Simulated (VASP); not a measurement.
## GaSb (relaxed from the layered h-BN type structure, space group P6_3/mmc): computed properties

These are PBEsol GGA, VASP's PBE PAW potentials (set 64) (plane waves; VASP) values and carry that method's errors.

For GaSb, the space group is P6_3/mmc (194) and the cell comes out as a = b = 4.744 Å, c = 5.696 Å, α = β = 90.00°, γ = 120.00°. The volume per atom is 27.76 Å³/atom and the band gap (over mesh and band path) is none (metal, semimetal or under 0.01 eV). The density is 5.73 g/cm³.

GaSb has the hexagonal space group P6₃/mmc (No. 194), Pearson symbol hP4. Lattice parameters: a = b = 4.7442 Å, c = 5.6964 Å, α = β = 90.00°, γ = 120.00°. Ga on 2c sees 5 Sb at 2.739–2.848 Å (trigonal bipyramidal). Sb on 2d is surrounded by 5 Ga at 2.739–2.848 Å (trigonal bipyramidal). (Neighbours: up to the widest gap in distance over summed covalent radii, below 1.35, at either atom; cation-cation and far metal-metal contacts left out.)

The relaxed structure is no longer layered: the sheets have closed up into a three-dimensional network, with Ga–Sb distances of 2.848 Å between sheets and 2.739 Å within them. Unless said otherwise, spin-orbit coupling is left out, though it shifts the bands of the heavy elements here.

The structure was generated: GaSb was put into the layered h-BN type type (P6_3/mmc), which need not be its known phase. It was relaxed first, which changed the volume by -41 %. Symmetry was kept, so distortions that lower it aren't found.
